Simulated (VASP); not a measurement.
These are PBE GGA, VASP's PBE PAW potentials (set 64) (plane waves; VASP) values and carry that method's errors.

A VASP calculation is set up with these files.

### KPOINTS
```
Regular mesh
0
Gamma
8 8 8
0 0 0
```

### POSCAR
```
PtAl2
1
    0.0000000000     3.0347510000     2.9283470000
    3.0015010000     0.0000000000     2.9283470000
    3.0015010000     3.0347510000     0.0000000000
Al Pt
2 1
Direct
  0.2500000000   0.2500000000   0.2500000000
  0.7500000000   0.7500000000   0.7500000000
 -0.0150700000   0.0150700000   0.0150700000
```

**INCAR**
```
SYSTEM = PtAl2
PREC = Accurate
ENCUT = 400
EDIFF = 1E-6
NELM = 100
ALGO = Normal
LREAL = .FALSE.
LASPH = .TRUE.
ISMEAR = 1
SIGMA = 0.1
GGA = PE
LMAXMIX = 6
LWAVE = .FALSE.
LCHARG = .FALSE.
ISIF = 2
```

POTCAR, in this order: Al Pt (PBE.64 set). Program: vasp_std.

Question: What will the output report for the number of irreducible k-points (NKPTS), number of bands (NBANDS), largest plane-wave count, number of space-group operations, FFT grid (NGX, NGY, NGZ)?

Answer: 
```json
{
 "number of irreducible k-points (NKPTS)": "95",
 "number of bands (NBANDS)": "12",
 "largest_plane_wave_count": "990",
 "number_of_space_group_operations": "4",
 "FFT grid (NGX, NGY, NGZ)": "28 × 28 × 28"
}
```

The compound is PtAl2 in the fluorite structure. The cell was not relaxed at this level, atoms are displaced from their ideal sites.
